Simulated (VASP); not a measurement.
Calculation: modified Becke-Johnson potential (mBJ), VASP's LDA PAW potentials (set 64) (plane waves; VASP).

VASP input:

KPOINTS_OPT:
```
k-points along high-symmetry lines
16
Line-mode
Reciprocal
  0.000000   0.000000   0.000000 ! GAMMA
  0.000000   0.500000   0.000000 ! X

  0.000000   0.500000   0.000000 ! X
  0.500000   0.500000   0.000000 ! M

  0.500000   0.500000   0.000000 ! M
  0.000000   0.000000   0.000000 ! GAMMA

  0.000000   0.000000   0.000000 ! GAMMA
  0.500000   0.500000   0.500000 ! R

  0.500000   0.500000   0.500000 ! R
  0.000000   0.500000   0.000000 ! X

  0.500000   0.500000   0.500000 ! R
  0.500000   0.500000   0.000000 ! M
```

INCAR:
```
! general
SYSTEM   =  BaSnO3
PREC     =  Accurate
ENCUT    =  520
LREAL    =  .FALSE.   ! projection in real space or not
LASPH    =  .TRUE.   ! aspherical one-centre terms

! electronic loop
EDIFF    =  1E-6
NELM     =  200
ALGO     =  Normal   ! blocked Davidson
LMAXMIX  =  4
LMIXTAU  =  .TRUE.

! smearing
ISMEAR   =  0   ! Gaussian
SIGMA    =  0.05

! functional
METAGGA  =  MBJ

! ions
ISIF     =  0

! output
LWAVE    =  .FALSE.
LCHARG   =  .FALSE.
```

File KPOINTS:
```
Automatic mesh
0
gamma
 6 6 6
0 0 0
```

File POSCAR:
```
BaSnO3
1
    4.1386039090     0.0000000000     0.0000000000
    0.0000000000     4.1386039090     0.0000000000
    0.0000000000     0.0000000000     4.1386039090
Ba Sn O
1 1 3
Direct
  0.0000000000   0.0000000000   0.0000000000
  0.5000000000   0.5000000000   0.5000000000
  0.5000000000   0.0000000000   0.5000000000
  0.0000000000   0.5000000000   0.5000000000
  0.5000000000   0.5000000000   0.0000000000
```

POTCAR, in this order: Ba_sv Sn_d O (LDA.64 set). Program: vasp_std. Read from the step before: WAVECAR.

OSZICAR:
```
...
DAV: 162    -0.188603037896E+03    0.17819E+01   -0.14720E+01  1089   0.284E+01    0.280E+00
DAV: 163    -0.189179519957E+03   -0.57648E+00   -0.19225E+00  1096   0.120E+01    0.278E+00
DAV: 164    -0.189653664143E+03   -0.47414E+00   -0.10557E+00  1281   0.692E+00    0.294E+00
DAV: 165    -0.190487666760E+03   -0.83400E+00   -0.70240E-01  1289   0.500E+00    0.315E+00
DAV: 166    -0.188302204286E+03    0.21855E+01   -0.57197E+00  1231   0.143E+01    0.258E+00
DAV: 167    -0.875678901662E+03   -0.68738E+03   -0.62999E+03  1392   0.577E+02    0.228E+01
DAV: 168    -0.169436962993E+03    0.70624E+03   -0.25450E+03  1085   0.226E+02    0.454E+00
DAV: 169    -0.186669490179E+03   -0.17233E+02   -0.19004E+02  1064   0.935E+01    0.479E+00
DAV: 170    -0.187053401778E+03   -0.38391E+00   -0.46774E+01  1131   0.458E+01    0.287E+00
DAV: 171    -0.188450528538E+03   -0.13971E+01   -0.12117E+01  1210   0.242E+01    0.281E+00
DAV: 172    -0.195405479143E+03   -0.69550E+01   -0.30535E+01  1323   0.341E+01    0.432E+00
DAV: 173    -0.186971801618E+03    0.84337E+01   -0.98760E+01  1058   0.271E+02    0.286E+00
DAV: 174    -0.243232911384E+03   -0.56261E+02   -0.41724E+02  1272   0.126E+02    0.130E+01
DAV: 175    -0.299399850855E+03   -0.56167E+02   -0.19664E+02  1251   0.171E+02    0.175E+01
DAV: 176    -0.787309328582E+03   -0.48791E+03   -0.96468E+02  1178   0.251E+02    0.248E+01
DAV: 177    -0.155600341227E+03    0.63171E+03   -0.21868E+03  1177   0.297E+02    0.533E+00
DAV: 178    -0.187697542880E+03   -0.32097E+02   -0.24416E+02  1000   0.952E+01    0.296E+00
DAV: 179    -0.189092346797E+03   -0.13948E+01   -0.38937E+01  1085   0.408E+01    0.312E+00
DAV: 180    -0.189068893900E+03    0.23453E-01   -0.50393E+00  1118   0.146E+01    0.322E+00
DAV: 181    -0.188853168486E+03    0.21573E+00   -0.36366E+00  1116   0.125E+01    0.285E+00
DAV: 182    -0.186577702066E+03    0.22755E+01   -0.21249E+02  1083   0.513E+02    0.252E+00
DAV: 183    -0.187277932245E+03   -0.70023E+00   -0.56119E+00  1354   0.305E+01    0.287E+00
DAV: 184    -0.187393972158E+03   -0.11604E+00   -0.80135E+00  1034   0.262E+01    0.245E+00
DAV: 185    -0.187575467773E+03   -0.18150E+00   -0.41644E-01  1203   0.666E+00    0.251E+00
DAV: 186    -0.188498721627E+03   -0.92325E+00   -0.10675E+00  1156   0.992E+00    0.302E+00
DAV: 187    -0.187182861206E+03    0.13159E+01   -0.27618E+01  1010   0.917E+01    0.294E+00
DAV: 188    -0.187600620915E+03   -0.41776E+00   -0.35262E+00  1042   0.196E+01    0.318E+00
DAV: 189    -0.187588413605E+03    0.12207E-01   -0.14850E+00  1033   0.146E+01    0.336E+00
DAV: 190    -0.187831850212E+03   -0.24344E+00   -0.12841E+00  1008   0.116E+01    0.333E+00
DAV: 191    -0.187220877800E+03    0.61097E+00   -0.53349E+00  1002   0.162E+01    0.257E+00
DAV: 192    -0.186371133043E+03    0.84974E+00   -0.99243E+00  1000   0.484E+01    0.231E+00
DAV: 193    -0.185599177657E+03    0.77196E+00   -0.11660E+02  1006   0.448E+02    0.226E+00
DAV: 194    -0.187392306376E+03   -0.17931E+01   -0.19667E+01  1000   0.457E+01    0.270E+00
DAV: 195    -0.186880633558E+03    0.51167E+00   -0.70180E-01  1120   0.802E+00    0.262E+00
DAV: 196    -0.186000650370E+03    0.87998E+00   -0.47647E+00  1004   0.159E+01    0.240E+00
DAV: 197    -0.185864294225E+03    0.13636E+00   -0.60219E-01  1018   0.675E+00    0.241E+00
DAV: 198    -0.275352924994E+03   -0.89489E+02   -0.93192E+02  1319   0.194E+02    0.159E+01
DAV: 199    -0.348864259052E+03   -0.73511E+02   -0.49348E+02  1064   0.203E+02    0.166E+01
DAV: 200    -0.176087956322E+03    0.17278E+03   -0.10819E+03  1016   0.160E+02
   1 F= -.17608796E+03 E0= -.17608796E+03  d E =-.860016E-11
       N       E                     dE             ncg
       N       E                     dE             ncg
       N       E                     dE             ncg
       N       E                     dE             ncg
       N       E                     dE             ncg
```

Question: The electronic loop did not converge. What happens with NELM = 300, IMIX = 1, AMIX = 0.1?

Answer: The program stopped with an error.
### OSZICAR
```
...
DAV: 184    -0.177007836131E+03    0.26958E+01   -0.92449E+01  1193   0.767E+01    0.137E+01
DAV: 185    -0.176931259650E+03    0.76576E-01   -0.12913E+01  1251   0.307E+01    0.114E+01
DAV: 186    -0.110102264808E+04   -0.92409E+03   -0.10061E+04  1482   0.987E+02    0.420E+01
DAV: 187    -0.286383562163E+03    0.81464E+03   -0.60307E+03  1419   0.399E+02    0.488E+01
DAV: 188    -0.232711957282E+03    0.53672E+02   -0.43589E+03  1843   0.156E+02    0.137E+02
DAV: 189    -0.211474860630E+03    0.21237E+02   -0.32496E+03  1714   0.266E+02    0.252E+01
DAV: 190    -0.161379047208E+03    0.50096E+02   -0.70957E+02  1658   0.181E+02    0.189E+01
DAV: 191    -0.180365166251E+03   -0.18986E+02   -0.21546E+02  1146   0.102E+02    0.201E+01
DAV: 192    -0.171532842421E+03    0.88323E+01   -0.90009E+01  1148   0.766E+01    0.164E+01
DAV: 193    -0.174452937837E+03   -0.29201E+01   -0.32207E+01  1148   0.491E+01    0.155E+01
DAV: 194    -0.470894548849E+03   -0.29644E+03   -0.25957E+03  1371   0.394E+02    0.206E+01
DAV: 195    -0.187719433113E+03    0.28318E+03   -0.24623E+03  1357   0.242E+02    0.352E+01
DAV: 196    -0.273035958630E+03   -0.85317E+02   -0.26576E+03  1574   0.348E+02    0.396E+01
DAV: 197    -0.133819993884E+04   -0.10652E+04   -0.91765E+03  1743   0.928E+02    0.324E+01
DAV: 198    -0.204833896172E+03    0.11334E+04   -0.55424E+03  1275   0.430E+02    0.228E+01
DAV: 199    -0.185041672326E+03    0.19792E+02   -0.14652E+03  1555   0.179E+02    0.377E+01
DAV: 200    -0.210110062296E+03   -0.25068E+02   -0.26738E+03  1509   0.220E+02    0.192E+01
DAV: 201    -0.153484740493E+03    0.56625E+02   -0.46236E+02  1573   0.154E+02    0.107E+01
DAV: 202    -0.183637628276E+03   -0.30153E+02   -0.19992E+02  1340   0.113E+02    0.127E+01
DAV: 203    -0.176360105249E+03    0.72775E+01   -0.14725E+02  1181   0.957E+01    0.115E+01
DAV: 204    -0.164765737260E+03    0.11594E+02   -0.67686E+01  1142   0.696E+01    0.853E+00
DAV: 205    -0.162235128499E+03    0.25306E+01   -0.47232E+01  1018   0.655E+01    0.865E+00
DAV: 206    -0.163639414880E+03   -0.14043E+01   -0.10332E+01  1264   0.302E+01    0.749E+00
DAV: 207    -0.180201452239E+03   -0.16562E+02   -0.23106E+02  1250   0.142E+02    0.733E+00
DAV: 208    -0.395075999329E+03   -0.21487E+03   -0.20603E+03  1518   0.127E+02    0.122E+01
DAV: 209    -0.161782915956E+03    0.23329E+03   -0.10532E+03  1271   0.234E+02    0.975E+00
DAV: 210    -0.164094848522E+03   -0.23119E+01   -0.24745E+02  1099   0.148E+02    0.778E+00
DAV: 211    -0.172648353422E+03   -0.85535E+01   -0.69100E+01  1318   0.663E+01    0.855E+00
DAV: 212    -0.583824397930E+04   -0.56656E+04   -0.58031E+04  1274   0.601E+02    0.403E+01
DAV: 213    -0.191692305007E+03    0.56466E+04   -0.41021E+03  1353   0.437E+02    0.322E+01
DAV: 214    -0.216954332535E+03   -0.25262E+02   -0.11110E+03  1587   0.191E+02    0.308E+01
DAV: 215    -0.206865547010E+03    0.10089E+02   -0.28621E+03  1379   0.386E+02    0.166E+01
DAV: 216    -0.152616178867E+03    0.54249E+02   -0.10036E+03  1149   0.255E+02    0.672E+00
DAV: 217    -0.195435171554E+03   -0.42819E+02   -0.40740E+02  1425   0.161E+02    0.792E+00
DAV: 218    -0.165024122177E+03    0.30411E+02   -0.48877E+02  1142   0.158E+02    0.935E+00
DAV: 219    -0.174136179775E+03   -0.91121E+01   -0.11973E+02  1224   0.721E+01    0.655E+00
DAV: 220    -0.171733144749E+03    0.24030E+01   -0.25270E+02  1073   0.135E+02    0.795E+00
DAV: 221    -0.426416073581E+05   -0.42470E+05   -0.42424E+05  1372   0.278E+02    0.138E+02
DAV: 222    -0.218801328725E+03    0.42423E+05   -0.49929E+03  1347   0.554E+02    0.604E+01
DAV: 223    -0.998270883713E+03   -0.77947E+03   -0.90687E+03  1567   0.234E+02    0.279E+02
```

The compound is BaSnO3 in the cubic perovskite structure.
